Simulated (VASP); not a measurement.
# CdS in VASP: how settings move the PBE single point

Aim: see what changed inputs do to the PBE single point of CdS (zincblende), under -2.0 % equal strain in all directions.

The runs shown are made with VASP 6.6.1. PAW datasets, plane waves. Calculated at 0 K for a non-magnetic cell.

## 1. The structure to begin with

The cell comes from an earlier relaxation with r2SCAN in another program.

Space group F-43m (No. 216), cubic; conventional cell a = 5.761 Å, 23.90 Å³ an atom. Near Cd stand 4 S at 2.49 Å; near S stand 4 Cd at 2.49 Å.

Structure file:

```cif
data_structure
_symmetry_space_group_name_H-M 'P 1'
_symmetry_Int_Tables_number 1
_cell_length_a 4.0735
_cell_length_b 4.0735
_cell_length_c 4.0735
_cell_angle_alpha 60.000
_cell_angle_beta 60.000
_cell_angle_gamma 60.000
_cell_volume 47.80
loop_
_atom_site_label
_atom_site_type_symbol
_atom_site_fract_x
_atom_site_fract_y
_atom_site_fract_z
_atom_site_occupancy
Cd1 Cd 0.00000 0.00000 0.00000 1
S1 S 0.25000 0.25000 0.25000 1
```

## 2. Baseline

File INCAR:

```
ENCUT = 520.000000
SIGMA = 0.020000
EDIFF = 1.00e-07
GGA = PE
PREC = Accurate
IBRION = -1
ISIF = 2
ISMEAR = -1
NBANDS = 16
NELM = 120
NSW = 0
LASPH = .TRUE.
LCHARG = .FALSE.
LWAVE = .FALSE.
LREAL = .FALSE.
```

File KPOINTS:

```
KPOINTS created by Atomic Simulation Environment
0
Gamma
8 8 8
0 0 0
```

File POSCAR:

```
Cd S
 1.0000000000000000
     0.0000000000000000    2.8804305461999999    2.8804305461999999
     2.8804305461999999    0.0000000000000000    2.8804305461999999
     2.8804305461999999    2.8804305461999999    0.0000000000000000
 Cd  S
   1   1
Cartesian
  0.0000000000000000  0.0000000000000000  0.0000000000000000
  1.4402152731000000  1.4402152731000000  1.4402152731000000
```

A file KPOINTS_OPT adds named points for the levels; it doesn't enter the self-consistent loop.

Potentials: the recommended PBE PAW datasets, 18 valence electrons.

Run with:

```console
$ mpirun -np 1 vasp_std
```

The closing lines of the self-consistent loop in OSZICAR:

```text
DAV:  13    -0.606954713862E+01   -0.10721E-05   -0.37487E-06  1056   0.149E-02    0.994E-03
DAV:  14    -0.606954701639E+01    0.12223E-06   -0.18147E-07  1192   0.278E-03    0.423E-03
DAV:  15    -0.606954701385E+01    0.25391E-08   -0.83883E-09   744   0.770E-04
   1 F= -.60695470E+01 E0= -.60695470E+01  d E =-.107113E-11
```

It took 23 s on 1 MPI rank of Intel Xeon Platinum 8488C, shared host; peak memory 0.19 GiB.

Values of the reference: energy (σ→0) -6.0695 eV, pressure 5.95 GPa, gap on the mesh 1.23 eV.

## 3. Try 1

Edit INCAR of step 2 so:

```diff
@@ -9,3 +9,2 @@
 NBANDS = 16
-NELM = 120
 NSW = 0
@@ -15 +14,2 @@
 LREAL = .FALSE.
+NELM = 94
```

File KPOINTS:

```
KPOINTS created by Atomic Simulation Environment
0
Monkhorst-Pack
8 8 8
0 0 0
```

POSCAR is that of step 2.

Run with:

```console
$ mpirun -np 1 vasp_std
```

Standard output, without the iteration lines:

```text
POSCAR found type information on POSCAR CdS
 POSCAR found :  2 types and       2 ions
 LDA part: xc-table for (Slater+PW92), standard interpolation
 POSCAR, INCAR and KPOINTS ok, starting setup
 FFT: planning ... GRIDC
 FFT: planning ... GRID_SOFT
 FFT: planning ... GRID
 WAVECAR not read
 entering main loop
```

OSZICAR:

```text
N       E                     dE             d eps       ncg     rms          rms(c)
DAV:   1     0.108678853831E+03    0.10868E+03   -0.91021E+03  1968   0.103E+03
DAV:   2    -0.253440147755E+01   -0.11121E+03   -0.10566E+03  2360   0.256E+02
DAV:   3    -0.658561906457E+01   -0.40512E+01   -0.40443E+01  2376   0.507E+01
DAV:   4    -0.660979982664E+01   -0.24181E-01   -0.24178E-01  2392   0.389E+00
DAV:   5    -0.661011544807E+01   -0.31562E-03   -0.31562E-03  2400   0.420E-01    0.883E+00
DAV:   6    -0.609029120707E+01    0.51982E+00   -0.81514E-01  2976   0.119E+01    0.697E+00
DAV:   7    -0.606949283403E+01    0.20798E-01   -0.20994E-01  2488   0.315E+00    0.329E+00
DAV:   8    -0.606980023892E+01   -0.30740E-03   -0.19938E-02  2400   0.183E+00    0.343E-01
DAV:   9    -0.606970245574E+01    0.97783E-04   -0.23004E-03  2288   0.741E-01    0.585E-02
DAV:  10    -0.606980370030E+01   -0.10124E-03   -0.24486E-04  2488   0.174E-01    0.612E-02
DAV:  11    -0.606987821084E+01   -0.74511E-04   -0.11137E-04  2288   0.878E-02    0.187E-02
DAV:  12    -0.606987243341E+01    0.57774E-05   -0.24717E-05  2640   0.676E-02    0.102E-02
DAV:  13    -0.606987351076E+01   -0.10773E-05   -0.37989E-06  2280   0.146E-02    0.111E-02
DAV:  14    -0.606987335823E+01    0.15253E-06   -0.21470E-07  2472   0.284E-03    0.451E-03
DAV:  15    -0.606987335662E+01    0.16089E-08   -0.79682E-09  1592   0.707E-04
   1 F= -.60698734E+01 E0= -.60698734E+01  d E =-.573757E-11
```

From OUTCAR:

```text
k-points           NKPTS =     60   k-points in BZ     NKDIM =     60   number of bands    NBANDS=     16

   NELECT =      18.0000    total number of electrons

   dimension x,y,z NGX =    30 NGY =   30 NGZ =   30
   dimension x,y,z NGXF=    60 NGYF=   60 NGZF=   60

  energy-cutoff  :      520.00
  volume of cell :       47.80
      direct lattice vectors                 reciprocal lattice vectors
     0.000000000  2.880430546  2.880430546    -0.173585161  0.173585161  0.173585161
     2.880430546  0.000000000  2.880430546     0.173585161 -0.173585161  0.173585161
     2.880430546  2.880430546  0.000000000     0.173585161  0.173585161 -0.173585161

 k-points in reciprocal lattice and weights: KPOINTS created by Atomic Simulation Env
   0.06250000  0.06250000  0.06250000       0.004
   0.18750000  0.06250000  0.06250000       0.012
   0.31250000  0.06250000  0.06250000       0.012
   0.43750000  0.06250000  0.06250000       0.012
  -0.43750000  0.06250000  0.06250000       0.012
  -0.31250000  0.06250000  0.06250000       0.012
  -0.18750000  0.06250000  0.06250000       0.012
  -0.06250000  0.06250000  0.06250000       0.012
[... 52 more k-points ...]

 E-fermi :   2.0272

 k-point     1 :       0.0625    0.0625    0.0625
  band No.  band energies     occupation
      1     -10.9469      2.00000
      2      -6.2235      2.00000
      3      -6.2235      2.00000
      4      -6.2171      2.00000
      5      -5.6974      2.00000
      6      -5.6974      2.00000
      7       1.2815      2.00000
      8       1.6087      2.00000
      9       1.6087      2.00000
     10       3.1863      0.00000
     11       8.0953      0.00000
     12       8.2359      0.00000
     13       8.2359      0.00000
     14      12.9505      0.00000
     15      12.9505      0.00000
     16      13.5234      0.00000

 k-point     2 :       0.1875    0.0625    0.0625
  band No.  band energies     occupation
      1     -10.8605      2.00000
      2      -6.1969      2.00000
      3      -6.1831      2.00000
      4      -6.1449      2.00000
      5      -5.7068      2.00000
      6      -5.6896      2.00000
      7       0.2720      2.00000
      8       1.2614      2.00000
      9       1.5192      2.00000
     10       4.0289      0.00000
     11       7.7992      0.00000
     12       8.4309      0.00000
     13       8.5851      0.00000
     14      12.0759      0.00000
     15      12.6235      0.00000
     16      14.1115      0.00000

 k-point     3 :       0.3125    0.0625    0.0625
  band No.  band energies     occupation
      1     -10.6925      2.00000
      2      -6.1421      2.00000
      3      -6.1300      2.00000
      4      -5.9136      2.00000
      5      -5.7035      2.00000
      6      -5.6723      2.00000
      7      -1.1974      2.00000
      8       0.9064      2.00000
      9       1.2321      2.00000
     10       4.7377      0.00000
     11       7.9973      0.00000
     12       8.7218      0.00000
     13       8.7304      0.00000
     14      11.9750      0.00000
     15      12.7543      0.00000
     16      13.3894      0.00000

[... the tables of k-points 4 to 60 left out ...]

  Total        1.7745597      1.7745597      1.7745597      0.0000000      0.0000000     -0.0000000
  in kB       59.4838373     59.4838373     59.4838373      0.0000000      0.0000000     -0.0000000
  external PRESSURE =      59.4838373 kB  Pullay stress =       0.0000000 kB

 POSITION                                       TOTAL-FORCE (eV/Angst)
 -----------------------------------------------------------------------------------
      0.00000      0.00000      0.00000        -0.000000     -0.000000     -0.000000
      1.44022      1.44022      1.44022         0.000000      0.000000      0.000000
 -----------------------------------------------------------------------------------
    total drift:                               -0.000001     -0.000001     -0.000001

  FREE ENERGIE OF THE ION-ELECTRON SYSTEM (eV)
  ---------------------------------------------------
  free  energy   TOTEN  =        -6.0698733566 eV

  energy  without entropy=       -6.0698733566  energy(sigma->0) =       -6.06987336
```

Run time: 34 s. Hardware: 1 MPI rank of Intel Xeon Platinum 8488C, shared host; peak memory 0.19 GiB.

Changed: NELM = 94, shifted mesh. VASP runs to the end. Against the reference the energy moves by -0.2 meV/atom; the gap on the mesh goes from 1.23 to 1.58 eV.

## 4. Try 2

Edit INCAR of step 2 so:

```diff
@@ -9,3 +9,2 @@
 NBANDS = 16
-NELM = 120
 NSW = 0
@@ -15 +14,3 @@
 LREAL = .FALSE.
+ALGO = Conjugate
+NELM = 97
```

KPOINTS is that of step 2.

POSCAR is that of step 2.

Run with:

```console
$ mpirun -np 1 vasp_std
```

Printed to the terminal (iteration lines stand in OSZICAR):

```text
POSCAR found type information on POSCAR CdS
 POSCAR found :  2 types and       2 ions
 LDA part: xc-table for (Slater+PW92), standard interpolation
 POSCAR, INCAR and KPOINTS ok, starting setup
 FFT: planning ... GRIDC
 FFT: planning ... GRID_SOFT
 FFT: planning ... GRID
 WAVECAR not read
 entering main loop
 gam= 0.000 g(H,U,f)=  0.168E+01 0.122E+01 0.566E-14 ort(H,U,f) = 0.000E+00 0.000E+00 0.000E+00
 gam= 0.000 trial= 0.400  step=  0.4712 mean=  0.4000
 gam= 0.078 g(H,U,f)=  0.152E+00 0.745E-01 0.125E-10 ort(H,U,f) =-0.287E+00 0.291E+00 0.370E-10
 gam= 0.078 trial= 0.407  step=  0.6685 mean=  0.4071
 gam= 0.180 g(H,U,f)=  0.331E-01 0.769E-02 0.170E-18 ort(H,U,f) =-0.265E-01 0.257E-01 0.422E-17
 gam= 0.180 trial= 0.433  step=  0.8170 mean=  0.4333
 gam= 0.092 g(H,U,f)=  0.359E-02 0.172E-03 0.302E-19 ort(H,U,f) =-0.191E-02 0.186E-02 0.365E-18
 gam= 0.092 trial= 0.472  step=  0.7775 mean=  0.4716
 gam= 0.081 g(H,U,f)=  0.303E-03 0.237E-05 0.379E-21 ort(H,U,f) = 0.330E-05-0.620E-05-0.626E-20
 gam= 0.081 trial= 0.502  step=  0.6998 mean=  0.5022
 gam= 0.106 g(H,U,f)=  0.305E-04 0.183E-05 0.143E-20 ort(H,U,f) = 0.341E-05 0.194E-05-0.386E-21
 gam= 0.106 trial= 0.522  step=  0.7142 mean=  0.5220
 gam= 0.203 g(H,U,f)=  0.603E-05 0.528E-06 0.874E-22 ort(H,U,f) =-0.432E-05-0.323E-06 0.330E-21
 gam= 0.203 trial= 0.541  step=  0.5447 mean=  0.5412
 gam= 0.134 g(H,U,f)=  0.808E-06 0.725E-07 0.482E-22 ort(H,U,f) = 0.102E-05 0.185E-06 0.115E-21
 gam= 0.134 trial= 0.542  step=  0.4168 mean=  0.5416
 gam= 0.000 g(H,U,f)=  0.250E-06 0.363E-07 0.380E-22 ort(H,U,f) = 0.346E-06 0.570E-07 0.563E-22
 gam= 0.000 trial= 0.529  step=  3.5516 mean=  0.5291
  continued last = 1.786  step=  1.2384 harm=  1.2009 4th-ord=  1.2384
  continued last = 1.190  step=  1.1305 harm=  1.2009 4th-ord=  1.1305
  continued last = 0.794  step=  1.1743 harm=  1.2009 4th-ord=  1.2009 spline=  1.1743
  steps along line     -0.52908E-04   0.52908E-04   0.52908E+00   0.17856E+01   0.11904E+01   0.79361E+00
  energies along line   0.15168E-10  -0.15168E-10  -0.14038E-06  -0.15589E-06  -0.20430E-06  -0.18082E-06
 gam= 0.497 g(H,U,f)=  0.126E-06 0.164E-07 0.407E-23 ort(H,U,f) =-0.563E-07 0.103E-07 0.123E-22
 gam= 0.497 trial= 0.594  step=  0.2240 mean=  0.5936
  final corrected         step=  0.3361 harm=  0.6333 4th-ord=  0.0971
  steps along line     -0.59359E-04   0.59359E-04   0.59359E+00   0.22398E+00   0.22409E+00
  energies along line   0.71008E-11  -0.71008E-11   0.23061E-07   0.89197E-09   0.88336E-09
 trl  16    -0.606954697462E+01    0.88767E-09   -0.14934E-07   464   0.120E-06   0.773E-07
 gam= 0.000 g(H,U,f)=  0.417E-07 0.400E-08 0.185E-23 ort(H,U,f) = 0.446E-07 0.115E-07 0.685E-23
 gam= 0.000 trial= 0.557  step=  0.1915 mean=  0.5566
 final diagonalization occupied
```

OSZICAR:

```text
N       E                     dE             d eps       ncg     rms           ort
DAV:   1     0.111565174753E+03    0.11157E+03   -0.10081E+04   464   0.112E+03
DAV:   2    -0.229596626471E+01   -0.11386E+03   -0.10724E+03   464   0.255E+02
DAV:   3    -0.658351118096E+01   -0.42875E+01   -0.42804E+01   464   0.525E+01
DAV:   4    -0.660968544155E+01   -0.26174E-01   -0.26171E-01   464   0.400E+00
DAV:   5    -0.661001326454E+01   -0.32782E-03   -0.32782E-03   464   0.424E-01
SDA:   6    -0.529212556268E+01    0.13179E+01   -0.32782E-03   464   0.290E+01   0.000E+00
CGA:   7    -0.597554401219E+01   -0.68342E+00   -0.68330E+00   464   0.227E+00   0.435E-02
CGA:   8    -0.605136811101E+01   -0.75824E-01   -0.75937E-01   464   0.408E-01  -0.781E-03
CGA:   9    -0.606796663384E+01   -0.16599E-01   -0.16607E-01   464   0.376E-02  -0.472E-04
CGA:  10    -0.606942655538E+01   -0.14599E-02   -0.14603E-02   464   0.305E-03  -0.290E-05
CGA:  11    -0.606953375353E+01   -0.10720E-03   -0.10667E-03   464   0.323E-04   0.535E-05
CGA:  12    -0.606954504704E+01   -0.11294E-04   -0.11740E-04   464   0.656E-05  -0.464E-05
CGA:  13    -0.606954657925E+01   -0.15322E-05   -0.15301E-05   464   0.880E-06   0.121E-05
SDA:  14    -0.606954677130E+01   -0.19205E-06   -0.21721E-06   464   0.287E-06   0.403E-06
CGA:  15    -0.606954697551E+01   -0.20421E-06   -0.20435E-06   464   0.142E-06  -0.460E-07
 trl  16    -0.606954697462E+01    0.88767E-09   -0.14934E-07   464   0.120E-06   0.773E-07
SDA:  17    -0.606954697064E+01    0.48742E-08   -0.14934E-07   464   0.457E-07   0.561E-07
   1 F= -.60695470E+01 E0= -.60695470E+01  d E =-.105596E-11
```

Parts of OUTCAR:

```text
k-points           NKPTS =     29   k-points in BZ     NKDIM =     29   number of bands    NBANDS=     16

   NELECT =      18.0000    total number of electrons

   dimension x,y,z NGX =    30 NGY =   30 NGZ =   30
   dimension x,y,z NGXF=    60 NGYF=   60 NGZF=   60

  energy-cutoff  :      520.00
  volume of cell :       47.80
      direct lattice vectors                 reciprocal lattice vectors
     0.000000000  2.880430546  2.880430546    -0.173585161  0.173585161  0.173585161
     2.880430546  0.000000000  2.880430546     0.173585161 -0.173585161  0.173585161
     2.880430546  2.880430546  0.000000000     0.173585161  0.173585161 -0.173585161

 k-points in reciprocal lattice and weights: KPOINTS created by Atomic Simulation Env
   0.00000000  0.00000000  0.00000000       0.002
   0.12500000  0.00000000  0.00000000       0.016
   0.25000000  0.00000000  0.00000000       0.016
   0.37500000  0.00000000  0.00000000       0.016
   0.50000000  0.00000000  0.00000000       0.008
   0.12500000  0.12500000  0.00000000       0.012
   0.25000000  0.12500000  0.00000000       0.047
   0.37500000  0.12500000  0.00000000       0.047
[... 21 more k-points ...]

 E-fermi :   2.0916

 k-point     1 :       0.0000    0.0000    0.0000
  band No.  band energies     occupation
      1     -10.9639      2.00000
      2      -6.2300      2.00000
      3      -6.2300      2.00000
      4      -6.2300      2.00000
      5      -5.6969      2.00000
      6      -5.6969      2.00000
      7       1.6439      2.00000
      8       1.6439      2.00000
      9       1.6439      2.00000
     10       2.8745      0.00000
     11       8.1783      0.00000
     12       8.1783      0.00000
     13       8.1783      0.00000
     14      13.1787      0.00000
     15      13.1787      0.00000
     16      13.2885      0.00000

 k-point     2 :       0.1250    0.0000    0.0000
  band No.  band energies     occupation
      1     -10.8966      2.00000
      2      -6.2052      2.00000
      3      -6.2052      2.00000
      4      -6.1751      2.00000
      5      -5.6982      2.00000
      6      -5.6982      2.00000
      7       0.5951      2.00000
      8       1.5125      2.00000
      9       1.5125      2.00000
     10       3.7150      0.00000
     11       7.9340      0.00000
     12       8.3876      0.00000
     13       8.3876      0.00000
     14      12.5653      0.00000
     15      12.5653      0.00000
     16      13.8090      0.00000

 k-point     3 :       0.2500    0.0000    0.0000
  band No.  band energies     occupation
      1     -10.7331      2.00000
      2      -6.1515      2.00000
      3      -6.1515      2.00000
      4      -5.9724      2.00000
      5      -5.6924      2.00000
      6      -5.6924      2.00000
      7      -0.9418      2.00000
      8       1.2174      2.00000
      9       1.2174      2.00000
     10       4.5076      0.00000
     11       7.9868      0.00000
     12       8.7044      0.00000
     13       8.7044      0.00000
     14      12.3274      0.00000
     15      12.3274      0.00000
     16      13.0732      0.00000

[... the tables of k-points 4 to 29 left out ...]

  Total        1.7767323      1.7767323      1.7767323      0.0000000      0.0000000      0.0000000
  in kB       59.5566639     59.5566639     59.5566639      0.0000000      0.0000000      0.0000000
  external PRESSURE =      59.5566639 kB  Pullay stress =       0.0000000 kB

 POSITION                                       TOTAL-FORCE (eV/Angst)
 -----------------------------------------------------------------------------------
      0.00000      0.00000      0.00000         0.000000      0.000000      0.000000
      1.44022      1.44022      1.44022        -0.000000     -0.000000     -0.000000
 -----------------------------------------------------------------------------------
    total drift:                               -0.000001     -0.000001     -0.000001

  FREE ENERGIE OF THE ION-ELECTRON SYSTEM (eV)
  ---------------------------------------------------
  free  energy   TOTEN  =        -6.0695469706 eV

  energy  without entropy=       -6.0695469706  energy(sigma->0) =       -6.06954697
```

Run time: 18 s. Hardware: 1 MPI rank of Intel Xeon Platinum 8488C, shared host; peak memory 0.19 GiB.

Changed: ALGO = Conjugate, NELM = 97. The run ends normally. Against the reference the energy moves by less than 0.1 meV/atom. The route differs and the result agrees.

[end of part 1 of 2]
